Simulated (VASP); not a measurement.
Method: PBEsol GGA, VASP's PBE PAW potentials (set 64) (plane waves; VASP).

The input files of a VASP run:

INCAR:
```
ALGO = Normal
EDIFF = 1E-7
ENCUT = 400
GGA = PS
ICHARG = 11
ISMEAR = 0
LASPH = .True.
LCHARG = .False.
LMAXMIX = 4
LORBIT = 11
LREAL = .False.
LWAVE = .False.
NELM = 100
PREC = Accurate
SIGMA = 0.05
SYSTEM = Sr(CuAs)2
```

**KPOINTS**
```
k-points along high-symmetry lines
10
Line-mode
Reciprocal
  0.000000   0.000000   0.000000 ! GAMMA
  0.000000   0.000000   0.500000 ! X

  0.000000   0.000000   0.500000 ! X
  0.250000   0.250000   0.250000 ! P

  0.250000   0.250000   0.250000 ! P
  0.000000   0.500000   0.000000 ! N

  0.000000   0.500000   0.000000 ! N
  0.000000   0.000000   0.000000 ! GAMMA

  0.000000   0.000000   0.000000 ! GAMMA
  0.500000   0.500000  -0.500000 ! M

  0.500000   0.500000  -0.500000 ! M
  0.287397   0.712603  -0.287397 ! S

 -0.287397   0.287397   0.287397 ! S_0
  0.000000   0.000000   0.000000 ! GAMMA

  0.000000   0.000000   0.500000 ! X
 -0.074794   0.074794   0.500000 ! R

  0.500000   0.500000  -0.074794 ! G
  0.500000   0.500000  -0.500000 ! M
```

**POSCAR**
```
Sr(CuAs)2
1
   -2.0713812014     2.0713812014     5.3816790817
    2.0713812014    -2.0713812014     5.3816790817
    2.0713812014     2.0713812014    -5.3816790817
Sr Cu As
1 2 2
Direct
  0.0000000000   0.0000000000   1.0000000000
  0.2500000000   0.7500000000   0.5000000000
  0.7500000000   0.2500000000   0.5000000000
  0.6285381426   0.6285381426   0.0000000000
  0.3714618574   0.3714618574   0.0000000000
```

POTCAR, in this order: Sr_sv Cu As (PBE.64 set). Program: vasp_std. Read from the step before: CHGCAR.

The run wrote:

File OSZICAR:
```
       N       E                     dE             d eps       ncg     rms          rms(c)
DAV:   1     0.301260895556E+03    0.30126E+03   -0.16529E+04  4500   0.168E+03
DAV:   2     0.519022836356E+01   -0.29607E+03   -0.29091E+03  4531   0.367E+02
DAV:   3    -0.218414896221E+02   -0.27032E+02   -0.26496E+02  5999   0.129E+02
DAV:   4    -0.229178101522E+02   -0.10763E+01   -0.10698E+01  7344   0.226E+01
DAV:   5    -0.229497797100E+02   -0.31970E-01   -0.31924E-01  6757   0.311E+00
DAV:   6    -0.229503684371E+02   -0.58873E-03   -0.58868E-03  7176   0.440E-01
DAV:   7    -0.229503776897E+02   -0.92526E-05   -0.92517E-05  6262   0.508E-02
DAV:   8    -0.229503786104E+02   -0.92068E-06   -0.92032E-06  7448   0.131E-02
DAV:   9    -0.229503786265E+02   -0.16133E-07   -0.17081E-07  4940   0.172E-03
   1 F= -.22950379E+02 E0= -.22947940E+02  d E =-.487644E-02
```

### OUTCAR
```
 val. band max:        5.7277168182   @ k =   0.0833   0.4167   0.0833

 cond. band min:       5.7506468870   @ k =   0.0556   0.0556  -0.0556



 k-point     1 :       0.0000    0.0000    0.0000
  band No.  band energies     occupation
      1     -29.4537      2.00000
      2     -11.5903      2.00000
      3     -11.5073      2.00000
      4     -11.5073      2.00000
      5      -7.1487      2.00000
      6      -4.5901      2.00000
      7      -0.5647      2.00000
      8       1.4070      2.00000
      9       1.4070      2.00000
     10       1.7992      2.00000
     11       1.8551      2.00000
     12       2.1615      2.00000
     13       2.1615      2.00000
     14       2.6398      2.00000
     15       2.7597      2.00000
     16       2.8457      2.00000
     17       3.2402      2.00000
     18       3.5149      2.00000
     19       3.5149      2.00000
     20       5.7271      1.47747
     21       5.7271      1.47747
     22       6.1329      0.00000
     23       7.7777      0.00000
     24       7.8030      0.00000
     25       8.0220      0.00000

 k-point     2 :       0.0000    0.0000    0.0556
  band No.  band energies     occupation
      1     -29.4531      2.00000
      2     -11.5878      2.00000
      3     -11.5184      2.00000
      4     -11.5124      2.00000
      5      -7.1032      2.00000
      6      -4.5996      2.00000
      7      -0.5252      2.00000
      8       1.3448      2.00000
      9       1.4166      2.00000
     10       1.8047      2.00000
     11       1.8745      2.00000
     12       2.0937      2.00000
     13       2.1900      2.00000
     14       2.6328      2.00000
     15       2.7552      2.00000
     16       2.8306      2.00000
     17       3.1061      2.00000
     18       3.4901      2.00000
     19       3.5611      2.00000
     20       5.3534      2.00000
     21       5.4744      2.00000
     22       6.5991      0.00000
     23       8.0105      0.00000
     24       8.0443      0.00000
...
```

The density is held fixed in this step, so its total energy and stress have no physical meaning.

The structure comes from a computed database's Cu2SrAs2 entry (I4/mmm); how it stands against other phases isn't given here. It was relaxed first.
